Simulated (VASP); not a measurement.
Method: PBE GGA + U (Dudarev), VASP's PBE PAW potentials (set 64) (plane waves; VASP).

Input for VASP

INCAR:
```
ALGO=Normal
EDIFF=1E-6
ENCUT=400
GGA=PE
ISIF=2
ISMEAR=1
LASPH=T
LCHARG=F
LDAU=T
LDAUJ=0 0
LDAUL=-1 2
LDAUPRINT=1
LDAUTYPE=2
LDAUU=0 5.0
LMAXMIX=2
LORBIT=10
LREAL=F
LWAVE=F
NELM=100
PREC=Accurate
SIGMA=0.1
SYSTEM=WSi2
```

### POSCAR
```
WSi2
4.5951490
 -0.3480988321   0.3521763930   0.8687916322
  0.3480988321  -0.3521763930   0.8687916322
  0.3480988321   0.3521763930  -0.8687916322
Si W
2 1
Cart
 -0.0000000000   0.0000000000   1.1554928709
  0.0000000000   0.0000000000   0.5820903936
  0.0211866873  -0.0000000000   0.0000000000
```

### KPOINTS
```
Automatic mesh
0
Gamma
12 12 12
0 0 0
```

POTCAR, in this order: Si W_sv (PBE.64 set). Program: vasp_std.

The run wrote:

### OSZICAR
```
       N       E                     dE             d eps       ncg     rms          rms(c)
DAV:   1     0.111638321553E+03    0.11164E+03   -0.96481E+03  8400   0.123E+03
DAV:   2    -0.167069258751E+02   -0.12835E+03   -0.12673E+03  9625   0.319E+02
DAV:   3    -0.202679228922E+02   -0.35610E+01   -0.34523E+01 11361   0.469E+01
DAV:   4    -0.202928648905E+02   -0.24942E-01   -0.24937E-01  9569   0.458E+00
DAV:   5    -0.202931775999E+02   -0.31271E-03   -0.31270E-03 11473   0.504E-01    0.238E+01
DAV:   6    -0.191996946026E+02    0.10935E+01   -0.73881E+00 10150   0.198E+01    0.702E+00
DAV:   7    -0.191422025955E+02    0.57492E-01   -0.35671E-01 10003   0.392E+00    0.415E+00
DAV:   8    -0.191204125836E+02    0.21790E-01   -0.49259E-02 11116   0.166E+00    0.346E-01
DAV:   9    -0.191201369600E+02    0.27562E-03   -0.37176E-03 10409   0.392E-01    0.209E-01
DAV:  10    -0.191201587284E+02   -0.21768E-04   -0.87380E-04 10297   0.280E-01    0.678E-02
DAV:  11    -0.191201421078E+02    0.16621E-04   -0.98573E-05 10073   0.765E-02    0.177E-02
DAV:  12    -0.191201421782E+02   -0.70451E-07   -0.68303E-06 10724   0.195E-02
   1 F= -.19120142E+02 E0= -.19119980E+02  d E =-.485352E-03
```

### OUTCAR
```
------------------------ aborting loop because EDIFF is reached ----------------------------------------
  FORCE on cell =-STRESS in cart. coord.  units (eV):
  Direction    XX          YY          ZZ          XY          YZ          ZX
  --------------------------------------------------------------------------------------
  Total        1.9481418      1.2467167     -0.4565707      0.0000000      0.0000000      0.0000000
  in kB       75.5081653     48.3215823    -17.6962544      0.0000000      0.0000000      0.0000000
  external PRESSURE =      35.3778311 kB  Pullay stress =       0.0000000 kB
  volume of cell :       41.34
      direct lattice vectors                 reciprocal lattice vectors
    -1.599566000  1.618303000  3.992227000     0.000000000  0.308965626  0.125243379
     1.599566000 -1.618303000  3.992227000     0.312584789  0.000000000  0.125243379
     1.599566000  1.618303000 -3.992227000     0.312584789  0.308965626  0.000000000
 POSITION                                       TOTAL-FORCE (eV/Angst)
 -----------------------------------------------------------------------------------
      0.00000      0.00000      5.30966         0.522402      0.000000      0.063169
      0.00000      0.00000      2.67479         0.522402     -0.000000     -0.063169
      0.09736      0.00000      0.00000        -1.044805      0.000000     -0.000000
 -----------------------------------------------------------------------------------
    total drift:                                0.000518     -0.000000      0.000000
  FREE ENERGIE OF THE ION-ELECTRON SYSTEM (eV)
  ---------------------------------------------------
  free  energy   TOTEN  =       -19.1201421782 eV

  energy  without entropy=      -19.1196568259  energy(sigma->0) =      -19.11998039

 total charge

# of ion       s       p       d       tot
------------------------------------------
    1        0.740   0.883   0.000   1.622
    2        0.740   0.883   0.000   1.622
    3        2.323   6.310   3.445  12.078
--------------------------------------------------
tot          3.802   8.075   3.445  15.323
```
(Selected blocks of OUTCAR.)

The compound is WSi2 in a distorted MoSi2 type structure: the tetragonal cell is strained to an orthorhombic one and the W atom is moved off its symmetric site along x (space group Imm2), so the forces and stress are not those of the ideal crystal. The cell was not relaxed at this level. The U of 5 eV on the W 5d shell is a test setting, not a recommended one: WSi2 is a metal with broad d bands, which is outside the usual domain of DFT+U, and the energy, forces and stress depend on it. The run is one of a series of settings (LDAU = .TRUE., LDAUJ = 0 0, LDAUL = -1 2, LDAUTYPE = 2, LDAUU = 0 5.0, LMAXMIX = 2 against the base run), some of them coarse on purpose.
